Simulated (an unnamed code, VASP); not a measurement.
# Cross-check of NiO (rocksalt prototype) between VASP and the unnamed code, part 3 of 3

Aim: how closely do two programs agree when they are given the same cell, functional and k mesh? The start cell is built, not measured: As first built, before any earlier steps moved the atoms or strained the cell (in the runner's words): rocksalt prototype, lattice guessed from radii. The cell is taken from a series of runs on this material, whose earlier steps may have relaxed, scaled, displaced or heated it; both programs get it as it stands.

VASP 6.6.1 and the unnamed code.

So far. Step 6 (VASP: single point, LDA, DFT+U, pair 2): The run ends at a pressure of -18.07 GPa, with forces up to 0.10 eV/Å.

### 8. The unnamed code: single point, LDA, DFT+U, pair 3

Level of this step: the unnamed code beside VASP: Kohn-Sham DFT, plane waves, LDA, DFT+U (unnamed code).

With cell and atoms fixed, the geometry can't cause a difference; cores, projectors, grids and the points listed under the comparison can.

The cell is taken from a series of runs on this material, whose earlier steps may have relaxed, scaled, displaced or heated it; both programs get it as it stands.

input.yaml

```yaml
crystal:
  lattice:
    - [0.0, -2.10134405, -2.10134405]
    - [-4.2026881, 0.0, 0.0]
    - [2.10134405, 4.2026881, -2.10134405]
  atoms:
    - { symbol: Ni, position: [0.666666667, 0.666666667, 0.333333333], spin: 2.0 }
    - { symbol: Ni, position: [0.333333333, 0.333333333, 0.666666667], spin: 2.0 }
    - { symbol: Ni, position: [0.0, 0.0, 0.0], spin: 2.0 }
    - { symbol: O, position: [0.666666667, 0.166666667, 0.333333333] }
    - { symbol: O, position: [0.333333333, 0.833333333, 0.666666667] }
    - { symbol: O, position: [0.0, 0.5, 0.0] }
magnetization:
  spin_polarized: true
kpoints:
  mp_grid: { grid: [10, 10, 10] }
hamiltonian:
  xc: lda
  hubbard:
    sites:
      - { species: Ni, l: d, u_eff: 3.6 }
      - { site: 0, l: d, u_eff: 3.6, starting_ns: [{ spin: up, occupation_matrix: ni1_major }, { spin: down, occupation_matrix: ni1_minor }] }
      - { site: 1, l: d, u_eff: 3.6, starting_ns: [{ spin: up, occupation_matrix: ni1_major }, { spin: down, occupation_matrix: ni1_minor }] }
      - { site: 2, l: d, u_eff: 3.6, starting_ns: [{ spin: up, occupation_matrix: ni1_major }, { spin: down, occupation_matrix: ni1_minor }] }
    projectors: ortho-atomic
    occupation_matrices:
      ni1_major:
        matrix:
          - [0.997, 0.0, 0.0, 0.0, 0.0]
          - [0.0, 0.998, 0.0, 0.0, 0.0]
          - [0.0, 0.0, 0.998, 0.0, 0.0]
          - [0.0, 0.0, 0.0, 0.997, 0.0]
          - [0.0, 0.0, 0.0, 0.0, 0.998]
      ni1_minor:
        matrix:
          - [0.202, 0.0, 0.0, 0.0, 0.0]
          - [0.0, 0.995, 0.0, 0.0, 0.0]
          - [0.0, 0.0, 0.995, 0.0, 0.0]
          - [0.0, 0.0, 0.0, 0.202, 0.0]
          - [0.0, 0.0, 0.0, 0.0, 0.995]
scf:
  occupations: { method: fermi_dirac, width: 0.05 }
output:
  eigenvalues: true
```

Command:

```
> dft run input.yaml --threads 4 --pin off --max-ram 8192MiB --backend cpu --events-out ev --progress --plain --runs-dir out
```

Numbers of over 12 decimals in the logs are rounded to 6 here.

Log:

```text
[...]
Crystal: 6 atoms, lattice volume = 55.673 Å³
Basis set: ecut = 420 eV, 1089 PW (Γ)
Bands: 47, of which v1, the nominal top of the filled ones, is band 36 counted from 1 (35 counted from 0)
Symmetry: 24 space group operations
[...]
k-points: 171 of 1000
[...]
Starting moments: Σ|m| = 6 μB on 3 of 6 sites
[...]
k-point 1 ↑: bands = [... 32 lower, 10.5513, 10.7173, 10.7993, 10.9374, 11.0653, 11.7193, 12.6959, 15.2549, ... 7 higher]
  k-point 2 ↑: bands = [... 32 lower, 10.5768, 10.5797, 10.8887, 10.9939, 11.1131, 11.4364, 12.9782, 15.8542, ... 7 higher]
  k-point 170 ↓: bands = [... 32 lower, 11.5962, 14.3979, 15.0408, 15.3416, 15.7288, 15.8768, 16.0642, 20.1206, ... 7 higher]
Occupation matrices written to <dir>
[key lines of the parts left out:]
SCF converged after 11 iterations
Magnetization: 5.9993 μB (38.9997 up, 33.0003 down)
Free energy (F): -18978.245171 eV
Fermi energy:    13.449779 eV
```

Run time: 23 s. Hardware: 4 threads of Arm Neoverse V1, shared host; peak memory 0.92 GiB.

### 9. VASP: single point, LDA, DFT+U, pair 3

The same cell, functional (in two slightly different forms), mesh and smearing now go to VASP, with its own data sets.

INCAR

```
SYSTEM = NiO
PREC = Accurate
ENCUT = 520
EDIFF = 1E-06
NELM = 200
ISMEAR = -1
SIGMA = 0.05
LREAL = .FALSE.
ALGO = Normal
GGA = PW92
NBANDS = 37
ISPIN = 2
MAGMOM = 1.63 1.63 1.63 0.3 0.3 0.3
LDAU = .TRUE.
LDAUTYPE = 2
LDAUL = 2 -1
LDAUU = 3.6 0
LDAUJ = 0 0
LDAUPRINT = 1
LASPH = .TRUE.
LMAXMIX = 4
LORBIT = 11
LWAVE = .FALSE.
LCHARG = .FALSE.
ISIF = 2
GGA_COMPAT = .FALSE.
KPAR = 2
```

POSCAR

```
NiO
1.0
    0.0000000000     -2.1013440500     -2.1013440500
   -4.2026881000      0.0000000000      0.0000000000
    2.1013440500      4.2026881000     -2.1013440500
Ni O
3 3
Direct
    0.6666666667      0.6666666667      0.3333333333
    0.3333333333      0.3333333333      0.6666666667
    0.0000000000      0.0000000000      0.0000000000
    0.6666666667      0.1666666667      0.3333333333
    0.3333333333      0.8333333333      0.6666666667
    0.0000000000      0.5000000000      0.0000000000
```

KPOINTS

```
Automatic mesh
0
Gamma
10 10 10
0 0 0
```

The projector-augmented-wave data sets are Ni and O (LDA family, release 64).

Command:

```
> mpirun -np 2 vasp_std
```

Log:

```text
[... set-up lines as in an earlier step ...]
 entering main loop
       N       E                     dE             d eps       ncg     rms          rms(c)
DAV:   1     0.447665592755E+03    0.44767E+03   -0.21810E+04 25828   0.172E+03
DAV:   2     0.208831661506E+02   -0.42678E+03   -0.38769E+03 25502   0.396E+02
DAV:   3    -0.372821774656E+02   -0.58165E+02   -0.54571E+02 27757   0.155E+02
DAV:   4    -0.391196307737E+02   -0.18375E+01   -0.18237E+01 28501   0.293E+01
[...]
DAV:  14    -0.362481204177E+02   -0.30495E-05   -0.15161E-04 39158   0.139E-01    0.158E-02
DAV:  15    -0.362481205313E+02   -0.11361E-06   -0.21650E-05 29059   0.458E-02    0.886E-03
DAV:  16    -0.362481207829E+02   -0.25166E-06   -0.71252E-06 27523   0.240E-02
   1 F= -.36248121E+02 E0= -.36248097E+02  d E =-.480590E-04  mag=     5.9998
```

Hardware: 2 MPI ranks of Intel Xeon Platinum 8488C (Sapphire Rapids), shared host.

OUTCAR, selected parts (step 9):

```text
  Total       -5.8138204     -5.8135544     -5.8135544      0.0000000      0.0001804      0.0000000
  in kB     -167.3129088   -167.3052538   -167.3052538      0.0000000      0.0051930      0.0000000
  external PRESSURE =    -167.3078055 kB  Pullay stress =       0.0000000 kB

 POSITION                                       TOTAL-FORCE (eV/Angst)
 -----------------------------------------------------------------------------------
     -2.10134     -0.00000     -2.10134         0.000000      0.000000     -0.000000
      0.00000      2.10134     -2.10134        -0.000000     -0.000000     -0.000000
      0.00000      0.00000      0.00000        -0.000000     -0.000000      0.000000
     -0.00000     -0.00000     -2.10134        -0.000000     -0.000000      0.000000
     -2.10134      2.10134     -2.10134         0.000000     -0.000000      0.000000
     -2.10134      0.00000      0.00000         0.000000      0.000000      0.000000
 -----------------------------------------------------------------------------------
    total drift:                               -0.000000     -0.000000     -0.000000

  FREE ENERGIE OF THE ION-ELECTRON SYSTEM (eV)
  ---------------------------------------------------
  free  energy   TOTEN  =       -36.2481207829 eV

  energy  without entropy=      -36.2480727240  energy(sigma->0) =      -36.24809675

 magnetization (x)
# of ion       s       p       d       tot
------------------------------------------
    1        0.010   0.014   1.666   1.690
    2        0.010   0.014   1.666   1.690
    3        0.010   0.014   1.666   1.690
    4        0.025   0.249   0.000   0.274
    5        0.025   0.249   0.000   0.274
    6        0.025   0.249   0.000   0.274
--------------------------------------------------
tot          0.104   0.791   4.997   5.891

[... 2 parts as in an earlier step ...]

[... 1 further part left out ...]
[key lines of the parts left out:]
E-fermi :   7.0141
```

The run ends at a pressure of -16.73 GPa.

### 10. Differences

What differs besides the data sets and the points named for the pairs above, as far as they apply: the data sets hold 72 valence electrons in the unnamed code (on its default PAW (the set named soft_2) files) and 48 in VASP. Total energies have different zeros and are not compared.

Both answers:

| quantity | unnamed code | VASP | difference |
| --- | --- | --- | --- |
| total moment (μB) | 6.00 | 6.00 | 0.00 |
| moment on Ni1 (μB) | 1.63 | 1.69 | -0.06 |
| moment on Ni2 (μB) | 1.63 | 1.69 | -0.06 |
| moment on Ni3 (μB) | 1.63 | 1.69 | -0.06 |
| moment on O4 (μB) | 0.30 | 0.27 | +0.03 |
| moment on O5 (μB) | 0.30 | 0.27 | +0.03 |
| moment on O6 (μB) | 0.30 | 0.27 | +0.03 |

### 11. Summary of results

```yaml
difference_in_total_moment_single_point_lda_dft_u_pair_1: -0.025 μB
difference_in_total_moment_single_point_lda_dft_u_pair_2: -1.2e-4 μB
difference_in_total_moment_single_point_lda_dft_u_pair_3: -4.9e-4 μB
```

What this shows: The difference in total moment is -0.025 μB (single point, LDA, DFT+U, pair 1). The data sets hold unlike numbers of valence electrons (72 in the unnamed code and 48 in VASP), so part of the differences may come from the potentials. Pairs 1 and 2 hold one cell, so they aren't independent. 1 further pair of this series is not shown here. How closely two codes agree says nothing of how well the functional describes the real material.

[Lines on the potential files, build, host, timing and source positions are cut from VASP's logs without a mark.]

[Logs are printed without paths, hosts, clocks, repeated set-up lines and the standing remarks that a program may print on its own settings, such as how far it seeks lower states.]

[Hosts, paths, dates, database ids (printed as entryN), source tags and the programs' standing remarks are cut or masked in the printed files.]

[VASP runs that did not converge can be left out without a line of their own.]
